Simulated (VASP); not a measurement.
# Al2BiAs (I-42d) in VASP: a series of runs

Al2BiAs is run at these levels: PBE, r2SCAN; tasks: single point.

All numbers are computed with VASP 6.6.1; they aren't measurements. Logs are shortened: lines on timing, memory, paths and dates and some standing lists are left out, and cuts for length are marked.

### Step 1. The cell of the first run

It takes space group I-42d (No. 122, tetragonal). Conventional cell: a = 6.142 Å, b = 6.142 Å, c = 12.183 Å, α = 90.00°, β = 90.00°, γ = 90.00°. As (site symmetry -4) has 4 Al at 2.53 Å within 3.3 Å. Al (site symmetry 2) has 2 As at 2.53 Å and 2 Bi at 2.78 Å within 3.3 Å. Bi (site symmetry -4) has 4 Al at 2.78 Å within 3.7 Å.

### Step 2. Single point, PBE (28.73 Å³/atom)

INCAR reads:

```
PREC = Accurate
ENCUT = 520
EDIFF = 1E-7
ISMEAR = 0
SIGMA = 0.01
LREAL = F
LASPH = T
NELM = 60
ALGO = Normal
ISIF = 2
LWAVE = F
LCHARG = F
GGA = PE
NBANDS = 36
```

KPOINTS reads:

```
regular mesh
0
Gamma
  6 6 6
```

POSCAR reads:

```
Al2BiAs
1.0
   -3.0712404953      3.0712404953      6.0915463318
    3.0712404953     -3.0712404953      6.0915463318
    3.0712404953      3.0712404953     -6.0915463318
As Al Bi
2 4 2
Direct
    0.0000000000      0.0000000000      0.0000000000
    0.2500000000      0.7500000000      0.5000000000
    0.6250000000      0.6604459024      0.5354459024
    0.9104459024      0.3750000000      0.0354459024
    0.1250000000      0.0895540976      0.4645540976
    0.3395540976      0.8750000000     -0.0354459024
    0.5000000000      0.5000000000      0.0000000000
    0.7500000000      0.2500000000      0.5000000000
```

Potentials or basis: VASP PAW PBE potentials, release 64 (As, Al, Bi_d).

Run with:

```
cat potpaw_PBE.64/As/POTCAR potpaw_PBE.64/Al/POTCAR potpaw_PBE.64/Bi_d/POTCAR > POTCAR
mpirun -np 1 vasp_std > vasp.out
```

OUTCAR:

```text
PREC = Accurate
   ENCUT = 520
   EDIFF = 1E-7
   ISMEAR = 0
   LREAL = F
   LASPH = T
   NELM = 60
   ISIF = 2
   GGA = PE

 ion  position               nearest neighbor table
   1  0.000  0.000  0.000-   6 2.53   4 2.53   5 2.53   3 2.53
   2  0.250  0.750  0.500-   5 2.53   4 2.53   3 2.53   6 2.53
   3  0.625  0.660  0.535-   1 2.53   2 2.53   8 2.78   7 2.78
   4  0.910  0.375  0.035-   1 2.53   2 2.53   7 2.78   8 2.78
   5  0.125  0.090  0.465-   2 2.53   1 2.53   7 2.78   8 2.78
   6  0.340  0.875  0.965-   1 2.53   2 2.53   8 2.78   7 2.78
   7  0.500  0.500  0.000-   3 2.78   4 2.78   5 2.78   6 2.78
   8  0.750  0.250  0.500-   4 2.78   3 2.78   6 2.78   5 2.78

  LATTYP: Found a body centered tetragonal cell.
 ALAT       =     6.1424809906
 C/A-ratio  =     1.9834156072

  Lattice vectors:

 A1 = (  -3.0712404953,   3.0712404953,   6.0915463318)
 A2 = (   3.0712404953,  -3.0712404953,   6.0915463318)
 A3 = (   3.0712404953,   3.0712404953,  -6.0915463318)

Analysis of symmetry for initial positions (statically):
=====================================================================
 Subroutine PRICEL returns:
 Original cell was already a primitive cell.

 Routine SETGRP: Setting up the symmetry group for a
 body centered tetragonal supercell.

 Subroutine GETGRP returns: Found  8 space group operations
 (whereof  4 operations were pure point group operations)
 out of a pool of 16 trial point group operations.

The static configuration has the point symmetry S_4 .
 The point group associated with its full space group is D_2d.

Analysis of symmetry for dynamics (positions and initial velocities):
=====================================================================
 Subroutine PRICEL returns:
 Original cell was already a primitive cell.

 Routine SETGRP: Setting up the symmetry group for a
 body centered tetragonal supercell.

 Subroutine GETGRP returns: Found  8 space group operations
 (whereof  4 operations were pure point group operations)
 out of a pool of 16 trial point group operations.

The dynamic configuration has the point symmetry S_4 .
 The point group associated with its full space group is D_2d.

 Subroutine INISYM returns: Found  8 space group operations
 (whereof  4 operations are pure point group operations),
 and found     1 'primitive' translations

----------------------------------------------------------------------------------------

                                     Primitive cell

  volume of cell :     229.8345

  direct lattice vectors                    reciprocal lattice vectors
    -3.071240495  3.071240495  6.091546332     0.000000000  0.162800667  0.082080965
     3.071240495 -3.071240495  6.091546332     0.162800667  0.000000000  0.082080965
     3.071240495  3.071240495 -6.091546332     0.162800667  0.162800667  0.000000000

  length of vectors
     7.481441911  7.481441911  7.481441911     0.182322083  0.182322083  0.230234911

  position of ions in fractional coordinates (direct lattice)
     0.000000000  0.000000000  0.000000000
     0.250000000  0.750000000  0.500000000
     0.625000000  0.660445902  0.535445902
     0.910445902  0.375000000  0.035445902
     0.125000000  0.089554098  0.464554098
     0.339554098  0.875000000  0.964554098
     0.500000000  0.500000000  0.000000000
     0.750000000  0.250000000  0.500000000

  ion indices of the primitive-cell ions
   primitive index   ion index
                 1           1
                 2           2
                 3           3
                 4           4
                 5           5
                 6           6
                 7           7
                 8           8

----------------------------------------------------------------------------------------

 KPOINTS: regular mesh

Automatic generation of k-mesh.
 Grid dimensions read from file:
 generate k-points for:    6    6    6

 Generating k-lattice:

  Cartesian coordinates                     Fractional coordinates (reciprocal lattice)
     0.000000000  0.027133444  0.013680161     0.166666667 -0.000000000  0.000000000
     0.027133444  0.000000000  0.013680161    -0.000000000  0.166666667  0.000000000
     0.027133444  0.027133444  0.000000000     0.000000000  0.000000000  0.166666667

  Length of vectors
     0.030387014  0.030387014  0.038372485

  Shift w.r.t. Gamma in fractional coordinates (k-lattice)
     0.000000000  0.000000000  0.000000000

 Subroutine IBZKPT returns following result:
 ===========================================

 Found     30 irreducible k-points:

 Following reciprocal coordinates:
            Coordinates               Weight
  0.000000  0.000000  0.000000      1.000000
  0.166667 -0.000000  0.000000      8.000000
  0.333333 -0.000000  0.000000      8.000000
  0.500000  0.000000  0.000000      4.000000
  0.166667  0.166667  0.000000      8.000000
  0.333333  0.166667  0.000000     16.000000
[... 16 lines left out ...]
 -0.333333 -0.333333  0.166667      8.000000
 -0.166667 -0.333333  0.166667      8.000000
 [... further k-points ...]
   k-points           NKPTS =     30   k-points in BZ     NKDIM =     30   number of bands    NBANDS=     36
   number of dos      NEDOS =    301   number of ions     NIONS =      8
   total plane-waves  NPLWV = 175616
   dimension x,y,z NGX =    56 NGY =   56 NGZ =   56
   dimension x,y,z NGXF=   112 NGYF=  112 NGZF=  112
   ions per type =               2   4   2
   NGX,Y,Z   is equivalent  to a cutoff of  12.44, 12.44, 12.44 a.u.
   NGXF,Y,Z  is equivalent  to a cutoff of  24.89, 24.89, 24.89 a.u.
 SYSTEM =  unknown system
   PREC   = accura    normal or accurate (medium, high low for compatibility)
   ISTART =      0    job   : 0-new  1-cont  2-samecut
   ICHARG =      2    charge: 1-file 2-atom 10-const
   ISPIN  =      1    spin polarized calculation?
   LNONCOLLINEAR =      F non collinear calculations
   LSORBIT =      F    spin-orbit coupling
   LASPH  =      T    aspherical Exc in radial PAW
   ENCUT  =  520.0 eV  38.22 Ry    6.18 a.u.  13.91 13.91 13.91*2*pi/ulx,y,z
   NELM   =     60;   NELMIN=  2; NELMDL= -5     # of ELM steps
   EDIFF  = 0.1E-06   stopping-criterion for ELM
   LREAL  =      F    real-space projection
   EDIFFG = 0.1E-05   stopping-criterion for IOM
   NSW    =      0    number of steps for IOM
   IBRION =     -1    ionic relax: 0-MD 1-quasi-New 2-CG
   NFREE  =      0    steps in history (QN), initial steepest desc. (CG)
   ISIF   =      2    stress and relaxation
   ISYM   =      2    0-nonsym 1-usesym 2-fastsym
   POTIM  = 0.5000    time-step for ionic-motion
   TEBEG  =    0.0;   TEEND  =   0.0 temperature during run
   PSTRESS=    0.0 pullay stress
   NELECT =      52.0000    total number of electrons
   NUPDOWN=      -1.0000    fix difference up-down
   EMIN   =  10.00;   EMAX   =-10.00  energy-range for DOS
   EFERMI =   0.00;   METHOD = LEGACY
   ISMEAR =     0;   SIGMA  =   0.01  broadening in eV -4-tet -1-fermi 0-gaus
   EFERMI_NEDOS =   21; number of points for ismear=-14 and -15
   IALGO  =     38    algorithm
   IMIX   =      4    mixing-type and parameters
     AMIX     =   0.40;   BMIX     =  1.00
     AMIX_MAG =   1.60;   BMIX_MAG =  1.00
  volume/ion in A,a.u.               =      28.73       193.87
  Fermi-wavevector in a.u.,A,eV,Ry     =   0.997557  1.885109 13.539418  0.995119
  Thomas-Fermi vector in A             =   2.129721
   LORBIT       =      0    0 simple, 1 ext, 2 COOP (PROOUT), +10 PAW based schemes
   GGA     = PE    functional components
   LHFCALC =     F    Hartree Fock is set to
   AEXX    =    0.0000 exact exchange contribution
   IVDW    =     0    specifies the selected vdW correction
   LEPSILON=     F    determine dielectric tensor
   LRPA    =     F    only Hartree local field effects (RPA)
 non-spin polarized calculation
 Gauss-broadening in eV      SIGMA  =   0.01
  energy-cutoff  :      520.00
  volume of cell :      229.83
 maximum number of plane-waves:      6222
   NGX = 27   NGY = 27   NGZ = 27

 number of electron      52.0000007 magnetization

 Free energy of the ion-electron system (eV)
  ---------------------------------------------------
  ext. energy  EPLUGINS =         0.00000000
  ---------------------------------------------------
  free energy    TOTEN  =       -33.51835389 eV

  energy without entropy =      -33.51835389  energy(sigma->0) =      -33.51835389

 E-fermi :   4.0302     XC(G=0):  -8.6329

 val. band max:        3.9733019292   @ k =   0.0000   0.0000   0.0000
 cond. band min:       4.2050208980   @ k =   0.0000   0.0000   0.0000
 fundamental gap:      0.2317189689
 Fermi energy:         4.0302253628

 k-point     1 :       0.0000    0.0000    0.0000
  band No.  band energies     occupation
      1     -17.8968      2.00000
      2     -17.8910      2.00000
      3     -17.8902      2.00000
      4     -17.8902      2.00000
      5     -17.8778      2.00000
      6     -17.8778      2.00000
[... 28 lines left out ...]
     35       8.2770      0.00000
     36       8.4410      0.00000

 k-point     2 :       0.1667   -0.0000    0.0000
  band No.  band energies     occupation
      1     -17.8966      2.00000
      2     -17.8916      2.00000
      3     -17.8904      2.00000
      4     -17.8894      2.00000
      5     -17.8788      2.00000
      6     -17.8774      2.00000
[... 28 lines left out ...]
     35       8.0295      0.00000
     36       8.4599      0.00000

 k-point     3 :       0.3333   -0.0000    0.0000
  band No.  band energies     occupation
      1     -17.8961      2.00000
      2     -17.8928      2.00000
      3     -17.8905      2.00000
      4     -17.8876      2.00000
      5     -17.8813      2.00000
      6     -17.8767      2.00000
[... 28 lines left out ...]
     35       8.5472      0.00000
     36       8.5831      0.00000

 k-point     4 :       0.5000    0.0000    0.0000
  band No.  band energies     occupation
      1     -17.8956      2.00000
      2     -17.8937      2.00000
      3     -17.8905      2.00000
      4     -17.8858      2.00000
      5     -17.8834      2.00000
      6     -17.8763      2.00000
[... 28 lines left out ...]
     35       8.4016      0.00000
     36       8.5013      0.00000

 k-point     5 :       0.1667    0.1667    0.0000
  band No.  band energies     occupation
      1     -17.8963      2.00000
      2     -17.8923      2.00000
      3     -17.8900      2.00000
      4     -17.8897      2.00000
      5     -17.8783      2.00000
      6     -17.8780      2.00000
[... 655 lines left out ...]
 k-point    22 :      -0.1667    0.5000    0.1667
  band No.  band energies     occupation
      1     -17.8954      2.00000
      2     -17.8936      2.00000
      3     -17.8910      2.00000
      4     -17.8888      2.00000
      5     -17.8801      2.00000
      6     -17.8760      2.00000
[... 28 lines left out ...]
     35       8.1694      0.00000
     36       8.3223      0.00000

 k-point    23 :      -0.3333   -0.3333    0.1667
  band No.  band energies     occupation
      1     -17.8953      2.00000
      2     -17.8934      2.00000
      3     -17.8912      2.00000
      4     -17.8906      2.00000
      5     -17.8772      2.00000
      6     -17.8770      2.00000
[... 28 lines left out ...]
     35       8.3841      0.00000
     36       8.7926      0.00000

 k-point    24 :      -0.1667   -0.3333    0.1667
  band No.  band energies     occupation
      1     -17.8959      2.00000
      2     -17.8926      2.00000
      3     -17.8912      2.00000
      4     -17.8905      2.00000
      5     -17.8776      2.00000
      6     -17.8764      2.00000
[... 28 lines left out ...]
     35       7.9087      0.00000
     36       8.4381      0.00000

 [... further k-points ...]

------------------------ aborting loop because EDIFF is reached ----------------------------------------

  FORCE on cell =-STRESS in cart. coord.  units (eV):
  Direction    XX          YY          ZZ          XY          YZ          ZX
  --------------------------------------------------------------------------------------
  -------------------------------------------------------------------------------------
  Total       -2.0258646     -2.0258646     -2.0160634      0.0000000     -0.0000000      0.0000000
  in kB      -14.1223122    -14.1223122    -14.0539882      0.0000000     -0.0000000      0.0000000
  external PRESSURE =     -14.0995375 kB  Pullay stress =       0.0000000 kB

 VOLUME and BASIS-vectors are now :
 -----------------------------------------------------------------------------
  energy-cutoff  :      520.00
  volume of cell :      229.83
      direct lattice vectors                 reciprocal lattice vectors
    -3.071240495  3.071240495  6.091546332     0.000000000  0.162800667  0.082080965
     3.071240495 -3.071240495  6.091546332     0.162800667  0.000000000  0.082080965
     3.071240495  3.071240495 -6.091546332     0.162800667  0.162800667  0.000000000

 POSITION                                       TOTAL-FORCE (eV/Angst)
 -----------------------------------------------------------------------------------
      0.00000      0.00000      0.00000        -0.000000      0.000000     -0.000000
      3.07124     -0.00000      3.04577         0.000000      0.000000     -0.000000
      1.75335      1.53562      4.56866        -0.019218     -0.000000      0.000000
     -1.53562      1.75335      7.61443        -0.000000     -0.019218      0.000000
      1.31789      1.53562     -1.52289         0.019218      0.000000     -0.000000
      4.60686      1.31789      1.52289         0.000000      0.019218     -0.000000
      0.00000      0.00000      6.09155         0.000000      0.000000      0.000000
     -0.00000      3.07124      3.04577        -0.000000     -0.000000      0.000000
 -----------------------------------------------------------------------------------
    total drift:                               -0.000001     -0.000001     -0.000001

  FREE ENERGIE OF THE ION-ELECTRON SYSTEM (eV)
  ---------------------------------------------------
  free  energy   TOTEN  =       -33.5183538908 eV

  energy  without entropy=      -33.5183538908  energy(sigma->0) =      -33.51835389
```

Run time: 8.5 min. Hardware: 1 thread of Oxide Virtual Turin-like, shared host; peak memory 0.53 GiB.

Results:

```yaml
Free_energy: -33.5184 eV
Pressure: -1.4 GPa
Largest_force: 0.019 eV/Å
Band_gap_on_the_k_mesh: 0.23 eV
```

Forces in eV/Å, atoms in the order of the input:
```
As   0.000  0.000  0.000
As   0.000  0.000  0.000
Al  -0.019  0.000  0.000
Al   0.000 -0.019  0.000
Al   0.019  0.000  0.000
Al   0.000  0.019  0.000
Bi   0.000  0.000  0.000
Bi   0.000  0.000  0.000
```

Levels at points of the mesh, in eV from the valence-band top:
```
           k point  band 23  band 24  band 25  band 26  band 27  band 28  band 29  band 30
(0.00, 0.00, 0.00)    -2.01    -0.12    -0.12     0.00     0.23     1.10     1.63     3.35
(0.50, 0.00, 0.00)    -1.87    -1.53    -1.33    -0.56     2.64     2.69     2.78     2.96
(0.50, 0.50, 0.00)    -0.91    -0.91    -0.55    -0.55     0.96     0.96     2.43     2.43
(0.50, 0.50, 0.50)    -1.39    -1.39    -1.10    -1.10     1.11     1.11     1.72     1.72
```

Caveat: spin-orbit coupling is left out, which moves the levels of the heavy elements.

(Part 1 of 2 ends here.)
